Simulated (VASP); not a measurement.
Write the native input for VASP 6.6.1 that does the following.

* Task: single point
* Functional: LDA
* Potentials or basis: VASP PAW PBE potentials, release 64 (Eu, Cl)
* Cutoff: 520 eV
* k mesh: 5 × 5 × 5
* Occupations: gaussian, width 0.05 eV
* Spin: collinear spin, antiferromagnetic start
* Starting moments: [7.0, -7.0, 0.0, 0.0, 0.0, 0.0] μB
* Hubbard terms: Eu f U = 5 eV
* Supercell matrix: [1, 0, 0, 0, 1, 0, 0, 0, 2]
* Further INCAR settings: ALGO = Normal; EDIFF = 1e-07; NBANDS = 44

The structure of EuCl2 lies in POSCAR:

```
EuCl2
1.0
    0.0000000000      3.5711740900      3.5711740900
    3.5711740900      0.0000000000      3.5711740900
    7.1423481800      7.1423481800      0.0000000000
Eu Cl
2 4
Direct
    0.0000000000      0.0000000000      0.0000000000
    0.0000000000      0.0000000000      0.5000000000
    0.2500000000      0.2500000000      0.1250000000
    0.2500000000      0.2500000000      0.6250000000
    0.7500000000      0.7500000000      0.3750000000
    0.7500000000      0.7500000000      0.8750000000
```

The cell comes from a database or a generator and needn't be the stable form of this composition.

One way to write it, as run:

INCAR

```
  PREC = Accurate
  ENCUT = 520
  EDIFF = 1E-7
  ISMEAR = 0
  SIGMA = 0.05
  LREAL = F
  LASPH = T
  NELM = 100
  ALGO = Normal
  ISIF = 2
  LWAVE = F
  LCHARG = T
  ISPIN = 2
  MAGMOM = 7 -7 0 0 0 0
  LORBIT = 11
  LMAXMIX = 6
  LDAU = T
  LDAUTYPE = 2
  LDAUL = 3 -1
  LDAUU = 5 0
  LDAUJ = 0 0
  LDAUPRINT = 1
  GGA = CA
  LELF = T
  LVHAR = T
  NBANDS = 44
```

KPOINTS

```
Automatic mesh
0
Gamma
  5 5 5
```

Potentials or basis: VASP PAW PBE potentials, release 64 (Eu, Cl).

Launch:

```sh
$ cat potpaw_PBE.64/Eu/POTCAR potpaw_PBE.64/Cl/POTCAR > POTCAR
$ mpirun -np 1 vasp_std > vasp.out
```

Results of the run:

```
Pressure                                              : -5.3 GPa
Band gap on the k mesh                                : 2.61 eV
Net moment                                            : 0.00 μB per cell
Site moments                                          : Eu +6.76, -6.76; Cl -0.01, +0.01 μB
Valence electrons inside the program's atomic spheres : Eu 14.73; Cl 5.07
```

Caveat: the PAW data sets were made with another functional, which shifts forces and pressure a little; spin-orbit coupling is left out, which moves the levels of the heavy elements; an odd mesh through Γ misses points on the zone boundary, where band edges often lie.

It took 12 min on 1 thread of Intel(R) Xeon(R) Platinum 8259CL CPU @ 2.50GHz (Skylake/Cascade Lake) (shared host), peak memory 0.43 GiB.
